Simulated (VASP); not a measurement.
# AgB4 in VASP: further runs

The runs below take AgB4 through single point, with PBE.

Program: VASP 6.6.1. These are calculated values, not measurements. Logs are shortened: lines on timing, memory, paths and dates and some standing lists are left out, and cuts for length are marked.

**1. The undisturbed crystal**

The cell holds a sheet with vacuum, 5 atoms: a = 2.976 Å, b = 2.976 Å, c = 31.531 Å, α = 90.00°, β = 90.00°, γ = 120.00°.

The cell was built by a generator and needn't be a form met in nature.

**2. Single point, PBE (species swapped into a sheet of the MB2-sandwich type)**

INCAR

```
ALGO = Fast
DIPOL = 0.5 0.5 0.285
EDIFF = 1E-6
ENCUT = 520
GGA = PE
IDIPOL = 3
ISIF = 2
ISMEAR = 0
LASPH = T
LCHARG = F
LDIPOL = T
LREAL = F
LWAVE = F
NBANDS = 20
NELM = 100
PREC = Accurate
SIGMA = 0.1
```

KPOINTS

```
k-points
0
Gamma
  12 12 1
```

POSCAR

```
AgB4
1.0
    2.9764720036     -0.0000000028      0.0000000000
   -1.4882359994      2.5777003701      0.0000000000
    0.0000000000      0.0000000000     31.5305476581
Ag B
1 4
Direct
    0.0000000000      0.0000000000      0.2854374779
    0.3333333333      0.6666666667      0.2223444193
    0.6666666667      0.3333333333      0.2223444193
    0.3333333333      0.6666666667      0.3485305364
    0.6666666667      0.3333333333      0.3485305364
```

Potentials or basis: VASP PAW PBE potentials, release 64 (Ag, B).

Launch:

```sh
$ cat potpaw_PBE.64/Ag/POTCAR potpaw_PBE.64/B/POTCAR > POTCAR
$ mpirun -np 1 vasp_std > vasp.out
```

OUTCAR:

```text
EDIFF = 1E-6
   ENCUT = 520
   GGA = PE
   ISIF = 2
   ISMEAR = 0
   LASPH = T
   LREAL = F
   NELM = 100
   PREC = Accurate

 ion  position               nearest neighbor table
   1  0.000  0.000  0.285-   4 2.63   5 2.63   4 2.63   5 2.63   5 2.63   4 2.63   2 2.63   3 2.63
                             2 2.63   3 2.63   2 2.63   3 2.63
   2  0.333  0.667  0.222-   3 1.72   3 1.72   3 1.72   1 2.63   1 2.63   1 2.63
   3  0.667  0.333  0.222-   2 1.72   2 1.72   2 1.72   1 2.63   1 2.63   1 2.63
   4  0.333  0.667  0.349-   5 1.72   5 1.72   5 1.72   1 2.63   1 2.63   1 2.63
   5  0.667  0.333  0.349-   4 1.72   4 1.72   4 1.72   1 2.63   1 2.63   1 2.63

  LATTYP: Found a hexagonal cell.
 ALAT       =     2.9764720036
 C/A-ratio  =    10.5932619625

  Lattice vectors:

 A1 = (   2.9764720036,  -0.0000000028,   0.0000000000)
 A2 = (  -1.4882359994,   2.5777003701,   0.0000000000)
 A3 = (   0.0000000000,   0.0000000000,  31.5305476581)

Analysis of symmetry for initial positions (statically):
=====================================================================
 Subroutine PRICEL returns:
 Original cell was already a primitive cell.

 Routine SETGRP: Setting up the symmetry group for a
 hexagonal supercell.

 Subroutine GETGRP returns: Found 24 space group operations
 (whereof 12 operations were pure point group operations)
 out of a pool of 24 trial point group operations.

The static configuration has the point symmetry C_6v.
 The point group associated with its full space group is D_6h.

Analysis of symmetry for dynamics (positions and initial velocities):
=====================================================================
 Subroutine PRICEL returns:
 Original cell was already a primitive cell.

 Routine SETGRP: Setting up the symmetry group for a
 hexagonal supercell.

 Subroutine GETGRP returns: Found 24 space group operations
 (whereof 12 operations were pure point group operations)
 out of a pool of 24 trial point group operations.

The dynamic configuration has the point symmetry C_6v.
 The point group associated with its full space group is D_6h.

 Subroutine INISYM returns: Found 24 space group operations
 (whereof 12 operations are pure point group operations),
 and found     1 'primitive' translations

----------------------------------------------------------------------------------------

                                     Primitive cell

  volume of cell :     241.9166

  direct lattice vectors                    reciprocal lattice vectors
     2.976472004 -0.000000003  0.000000000     0.335968220  0.193971342  0.000000000
    -1.488235999  2.577700370  0.000000000     0.000000000  0.387942684  0.000000000
     0.000000000  0.000000000 31.530547658     0.000000000  0.000000000  0.031715275

  length of vectors
     2.976472004  2.976472004 31.530547658     0.387942684  0.387942684  0.031715275

  position of ions in fractional coordinates (direct lattice)
     0.000000000  0.000000000  0.285437478
     0.333333333  0.666666667  0.222344419
     0.666666667  0.333333333  0.222344419
     0.333333333  0.666666667  0.348530536
     0.666666667  0.333333333  0.348530536

  ion indices of the primitive-cell ions
   primitive index   ion index
                 1           1
                 2           2
                 3           3
                 4           4
                 5           5

----------------------------------------------------------------------------------------

 KPOINTS: k-points

Automatic generation of k-mesh.
 Grid dimensions read from file:
 generate k-points for:   12   12    1

 Generating k-lattice:

  Cartesian coordinates                     Fractional coordinates (reciprocal lattice)
     0.027997352  0.016164278  0.000000000     0.083333333 -0.000000000  0.000000000
     0.000000000  0.032328557  0.000000000     0.000000000  0.083333333  0.000000000
     0.000000000  0.000000000  0.031715275     0.000000000  0.000000000  1.000000000

  Length of vectors
     0.032328557  0.032328557  0.031715275

  Shift w.r.t. Gamma in fractional coordinates (k-lattice)
     0.000000000  0.000000000  0.000000000

 Subroutine IBZKPT returns following result:
 ===========================================

 Found     19 irreducible k-points:

 Following reciprocal coordinates:
            Coordinates               Weight
  0.000000  0.000000  0.000000      1.000000
  0.083333 -0.000000  0.000000      6.000000
  0.166667 -0.000000  0.000000      6.000000
  0.250000 -0.000000  0.000000      6.000000
  0.333333 -0.000000  0.000000      6.000000
  0.416667  0.000000  0.000000      6.000000
[... 11 lines left out ...]
  0.333333  0.250000  0.000000     12.000000
  0.333333  0.333333  0.000000      2.000000
   k-points           NKPTS =     19   k-points in BZ     NKDIM =     19   number of bands    NBANDS=     20
   number of dos      NEDOS =    301   number of ions     NIONS =      5
   total plane-waves  NPLWV = 138240
   dimension x,y,z NGX =    24 NGY =   24 NGZ =  240
   dimension x,y,z NGXF=    48 NGYF=   48 NGZF=  480
   ions per type =               1   4
   NGX,Y,Z   is equivalent  to a cutoff of  13.40, 13.40, 12.65 a.u.
   NGXF,Y,Z  is equivalent  to a cutoff of  26.81, 26.81, 25.31 a.u.
 SYSTEM =  unknown system
   PREC   = accura    normal or accurate (medium, high low for compatibility)
   ISTART =      0    job   : 0-new  1-cont  2-samecut
   ICHARG =      2    charge: 1-file 2-atom 10-const
   ISPIN  =      1    spin polarized calculation?
   LNONCOLLINEAR =      F non collinear calculations
   LSORBIT =      F    spin-orbit coupling
   LASPH  =      T    aspherical Exc in radial PAW
   ENCUT  =  520.0 eV  38.22 Ry    6.18 a.u.   5.53  5.53 58.63*2*pi/ulx,y,z
   NELM   =    100;   NELMIN=  2; NELMDL= -5     # of ELM steps
   EDIFF  = 0.1E-05   stopping-criterion for ELM
[... 8 lines left out ...]
   TEBEG  =    0.0;   TEEND  =   0.0 temperature during run
   PSTRESS=    0.0 pullay stress
   NELECT =      23.0000    total number of electrons
   NUPDOWN=      -1.0000    fix difference up-down
   EMIN   =  10.00;   EMAX   =-10.00  energy-range for DOS
   EFERMI =   0.00;   METHOD = LEGACY
   ISMEAR =     0;   SIGMA  =   0.10  broadening in eV -4-tet -1-fermi 0-gaus
   EFERMI_NEDOS =   21; number of points for ismear=-14 and -15
   IALGO  =     68    algorithm
   IMIX   =      4    mixing-type and parameters
     AMIX     =   0.40;   BMIX     =  1.00
     AMIX_MAG =   1.60;   BMIX_MAG =  1.00
  volume/ion in A,a.u.               =      48.38       326.51
  Fermi-wavevector in a.u.,A,eV,Ry     =   0.747186  1.411977  7.595959  0.558287
  Thomas-Fermi vector in A             =   1.843182
   LORBIT       =      0    0 simple, 1 ext, 2 COOP (PROOUT), +10 PAW based schemes
   GGA     = PE    functional components
   LHFCALC =     F    Hartree Fock is set to
   AEXX    =    0.0000 exact exchange contribution
   IVDW    =     0    specifies the selected vdW correction
   LEPSILON=     F    determine dielectric tensor
   LRPA    =     F    only Hartree local field effects (RPA)
 non-spin polarized calculation
 RMM-DIIS sequential band-by-band and
 Gauss-broadening in eV      SIGMA  =   0.10
  energy-cutoff  :      520.00
  volume of cell :      241.92
 maximum number of plane-waves:      6625
 NGX is ok and might be reduce to    24
   NGX = 11   NGY = 11   NGZ =117

 dipolmoment           0.000000      0.000000     -0.000033 electrons x Angstroem

 number of electron      23.0000003 magnetization

 dipolmoment           0.000000      0.000000      0.000005 electrons x Angstroem

 Free energy of the ion-electron system (eV)
  ---------------------------------------------------
  ext. energy  EPLUGINS =         0.00000000
  ---------------------------------------------------
  free energy    TOTEN  =       -25.76593459 eV

  energy without entropy =      -25.74785221  energy(sigma->0) =      -25.75689340

 E-fermi :  -3.3256     XC(G=0):  -2.8198

 val. band max:       -3.3328838820   @ k =   0.1667   0.0833   0.0000
 cond. band min:      -3.3031286018   @ k =   0.1667   0.1667   0.0000
 fundamental gap:      0.0297552801
 Fermi energy:        -3.3255719467

 k-point     1 :       0.0000    0.0000    0.0000
  band No.  band energies     occupation
      1     -14.8136      2.00000
      2     -14.0279      2.00000
      3      -9.6425      2.00000
      4      -8.2823      2.00000
      5      -8.2823      2.00000
      6      -7.4685      2.00000
[... 12 lines left out ...]
     19       5.2190      0.00000
     20       5.9474      0.00000

 k-point     2 :       0.0833   -0.0000    0.0000
  band No.  band energies     occupation
      1     -14.6841      2.00000
      2     -13.9278      2.00000
      3      -9.5118      2.00000
      4      -8.3487      2.00000
      5      -8.1968      2.00000
      6      -7.6660      2.00000
[... 12 lines left out ...]
     19       5.7554      0.00000
     20       5.8510      0.00000

 k-point     3 :       0.1667   -0.0000    0.0000
  band No.  band energies     occupation
      1     -14.3006      2.00000
      2     -13.6307      2.00000
      3      -9.1926      2.00000
      4      -8.4843      2.00000
      5      -8.0198      2.00000
      6      -7.9545      2.00000
[... 12 lines left out ...]
     19       5.3895      0.00000
     20       5.4792      0.00000

 k-point     4 :       0.2500   -0.0000    0.0000
  band No.  band energies     occupation
      1     -13.6767      2.00000
      2     -13.1488      2.00000
      3      -9.0834      2.00000
      4      -8.3875      2.00000
      5      -8.3765      2.00000
      6      -7.7596      2.00000
[... 314 lines left out ...]
 k-point    18 :       0.3333    0.2500    0.0000
  band No.  band energies     occupation
      1     -10.9455      2.00000
      2     -10.5603      2.00000
      3      -9.7681      2.00000
      4      -9.6710      2.00000
      5      -8.7669      2.00000
      6      -7.9386      2.00000
[... 12 lines left out ...]
     19       6.8031      0.00000
     20       8.1220      0.00000

 k-point    19 :       0.3333    0.3333    0.0000
  band No.  band energies     occupation
      1     -10.3359      2.00000
      2     -10.3359      2.00000
      3      -9.8142      2.00000
      4      -9.8142      2.00000
      5      -9.0811      2.00000
      6      -7.6981      2.00000
[... 12 lines left out ...]
     19       6.0134      0.00000
     20       8.2606      0.00000

------------------------ aborting loop because EDIFF is reached ----------------------------------------

 vacuum level on the upper side and lower side of the slab       (xc-potential included)        -0.007        -0.008

  FORCE on cell =-STRESS in cart. coord.  units (eV):
  Direction    XX          YY          ZZ          XY          YZ          ZX
  --------------------------------------------------------------------------------------
  -------------------------------------------------------------------------------------
  Total       -0.0366574     -0.0366574     -0.0162123      0.0000000      0.0000000      0.0000000
  in kB       -0.2427766     -0.2427766     -0.1073717      0.0000000      0.0000000      0.0000000
  external PRESSURE =      -0.1976416 kB  Pullay stress =       0.0000000 kB

 VOLUME and BASIS-vectors are now :
 -----------------------------------------------------------------------------
  energy-cutoff  :      520.00
  volume of cell :      241.92
      direct lattice vectors                 reciprocal lattice vectors
     2.976472004 -0.000000003  0.000000000     0.335968220  0.193971342  0.000000000
    -1.488235999  2.577700370  0.000000000     0.000000000  0.387942684  0.000000000
     0.000000000  0.000000000 31.530547658     0.000000000  0.000000000  0.031715275

 POSITION                                       TOTAL-FORCE (eV/Angst)
 -----------------------------------------------------------------------------------
      0.00000      0.00000      9.00000        -0.000000     -0.000000      0.000000
      0.00000      1.71847      7.01064        -0.000000     -0.000000     -0.000912
      1.48824      0.85923      7.01064         0.000000      0.000000     -0.000912
      0.00000      1.71847     10.98936         0.000000     -0.000000      0.000912
      1.48824      0.85923     10.98936         0.000000      0.000000      0.000912
 -----------------------------------------------------------------------------------
    total drift:                               -0.000000     -0.000000      0.000095

  FREE ENERGIE OF THE ION-ELECTRON SYSTEM (eV)
  ---------------------------------------------------
  free  energy   TOTEN  =       -25.7659345899 eV

  energy  without entropy=      -25.7478522097  energy(sigma->0) =      -25.75689340

 vacuum level on the upper side and lower side of the slab         2.319         2.319
```

It took 74 s on 1 thread of Intel Xeon 6975P-C (Granite Rapids), shared host; peak memory 0.39 GiB.

Results:

```
Free energy            : -25.7659 eV
Band gap on the k mesh : none (metal or under the smearing width)
```

Levels at points of the mesh, in eV from the Fermi level:
| k point | band 8 | band 9 | band 10 | band 11 | band 12 | band 13 | band 14 | band 15 | band 16 | band 17 |
| --- | --- | --- | --- | --- | --- | --- | --- | --- | --- | --- |
| (0.00, 0.00, 0.00) | -4.12 | -2.88 | 1.46 | 1.46 | 1.64 | 1.64 | 3.91 | 5.26 | 5.61 | 5.92 |
| (0.50, 0.00, 0.00) | -3.43 | -3.15 | -1.16 | -0.77 | -0.39 | 2.48 | 2.57 | 3.55 | 6.96 | 7.54 |

**3. Single point, PBE (species swapped into a sheet of the MB2-sandwich type)**

INCAR

```
SYSTEM = AgB4
PREC = Accurate
ENCUT = 520
EDIFF = 1E-6
ISMEAR = 0
SIGMA = 0.1
LREAL = .False.
LASPH = .True.
NELM = 100
ALGO = Normal
ISIF = 2
LWAVE = .False.
LCHARG = .False.
LDIPOL = .True.
IDIPOL = 3
DIPOL = 0.5 0.5 0.299
GGA = PE
NBANDS = 20
```

KPOINTS

```
Automatic mesh
0
Gamma
  12 12 1
  0 0 0
```

POSCAR

```
AgB4
1.0
    2.9909601807     -0.0000000028      0.0000000000
   -1.4954800879      2.5902474996      0.0000000000
    0.0000000000      0.0000000000     30.1213112800
Ag B
1 4
Direct
    0.0000000000      0.0000000000      0.2987917729
    0.3333333333      0.6666666667      0.2346299940
    0.6666666667      0.3333333333      0.2346299940
    0.3333333333      0.6666666667      0.3629535518
    0.6666666667      0.3333333333      0.3629535518
```

Potentials or basis: VASP PAW PBE potentials, release 64 (Ag, B).

Launch:

```sh
$ cat potpaw_PBE.64/Ag/POTCAR potpaw_PBE.64/B/POTCAR > POTCAR
$ mpirun -np 1 vasp_std > vasp.out
```

OUTCAR:

```text
SYSTEM = AgB4
   PREC = Accurate
   ENCUT = 520
   EDIFF = 1E-6
   ISMEAR = 0
   LREAL = .False.
   LASPH = .True.
   NELM = 100
   ISIF = 2
   GGA = PE

 ion  position               nearest neighbor table
   1  0.000  0.000  0.299-   4 2.59   5 2.59   2 2.59   3 2.59   4 2.59   5 2.59   3 2.59   2 2.59
                             5 2.59   4 2.59   2 2.59   3 2.59
   2  0.333  0.667  0.235-   3 1.73   3 1.73   3 1.73   1 2.59   1 2.59   1 2.59
   3  0.667  0.333  0.235-   2 1.73   2 1.73   2 1.73   1 2.59   1 2.59   1 2.59
   4  0.333  0.667  0.363-   5 1.73   5 1.73   5 1.73   1 2.59   1 2.59   1 2.59
   5  0.667  0.333  0.363-   4 1.73   4 1.73   4 1.73   1 2.59   1 2.59   1 2.59

  LATTYP: Found a hexagonal cell.
 ALAT       =     2.9909601807
 C/A-ratio  =    10.0707831132

  Lattice vectors:

 A1 = (   2.9909601807,  -0.0000000028,   0.0000000000)
 A2 = (  -1.4954800879,   2.5902474996,   0.0000000000)
 A3 = (   0.0000000000,   0.0000000000,  30.1213112800)

Analysis of symmetry for initial positions (statically):
=====================================================================
 Subroutine PRICEL returns:
[... 185 lines left out ...]

 k-point     1 :       0.0000    0.0000    0.0000
  band No.  band energies     occupation
      1     -14.8558      2.00000
      2     -13.9612      2.00000
      3      -9.6541      2.00000
      4      -8.3494      2.00000
      5      -8.3494      2.00000
      6      -7.5660      2.00000
[... 426 lines left out ...]
     19       6.2214      0.00000
     20       8.3176      0.00000

------------------------ aborting loop because EDIFF is reached ----------------------------------------

 vacuum level on the upper side and lower side of the slab       (xc-potential included)        -0.007        -0.007

  FORCE on cell =-STRESS in cart. coord.  units (eV):
  Direction    XX          YY          ZZ          XY          YZ          ZX
  --------------------------------------------------------------------------------------
  -------------------------------------------------------------------------------------
  Total       -0.3469216     -0.3469216      0.6986594     -0.0000000      0.0000000     -0.0000000
  in kB       -2.3818598     -2.3818598      4.7967854     -0.0000000      0.0000000     -0.0000000
  external PRESSURE =       0.0110220 kB  Pullay stress =       0.0000000 kB

 VOLUME and BASIS-vectors are now :
 -----------------------------------------------------------------------------
  energy-cutoff  :      520.00
  volume of cell :      233.36
      direct lattice vectors                 reciprocal lattice vectors
     2.990960181 -0.000000003  0.000000000     0.334340794  0.193031747  0.000000000
    -1.495480088  2.590247500  0.000000000     0.000000000  0.386063494  0.000000000
     0.000000000  0.000000000 30.121311280     0.000000000  0.000000000  0.033199086

 POSITION                                       TOTAL-FORCE (eV/Angst)
 -----------------------------------------------------------------------------------
      0.00000      0.00000      9.00000         0.000000     -0.000000     -0.000000
      0.00000      1.72683      7.06736        -0.000000      0.000000     -0.093384
      1.49548      0.86342      7.06736         0.000000     -0.000000     -0.093384
      0.00000      1.72683     10.93264        -0.000000      0.000000      0.093384
      1.49548      0.86342     10.93264         0.000000     -0.000000      0.093384
 -----------------------------------------------------------------------------------
    total drift:                               -0.000000     -0.000000      0.000079

  FREE ENERGIE OF THE ION-ELECTRON SYSTEM (eV)
  ---------------------------------------------------
  free  energy   TOTEN  =       -25.7547098267 eV

  energy  without entropy=      -25.7410573387  energy(sigma->0) =      -25.74788358

 vacuum level on the upper side and lower side of the slab         2.418         2.418
```

stdout:

```text
POSCAR found type information on POSCAR AgB
 POSCAR found :  2 types and       5 ions
 scaLAPACK will be used
 LDA part: xc-table for (Slater+PW92), standard interpolation
 POSCAR, INCAR and KPOINTS ok, starting setup
 FFT: planning ... GRIDC
 FFT: planning ... GRID_SOFT
 FFT: planning ... GRID
 WAVECAR not read
 entering main loop
```

It took 61 s on 1 thread of Intel Xeon 6975P-C (Granite Rapids), shared host; peak memory 0.38 GiB.

What came out:

* Free energy: -25.7547 eV
* Largest force: 0.093 eV/Å
* Band gap on the k mesh: none (metal or under the smearing width)

Forces on the atoms (eV/Å):
```
Ag   0.000  0.000  0.000
B    0.000  0.000 -0.093
B    0.000  0.000 -0.093
B    0.000  0.000  0.093
B    0.000  0.000  0.093
```
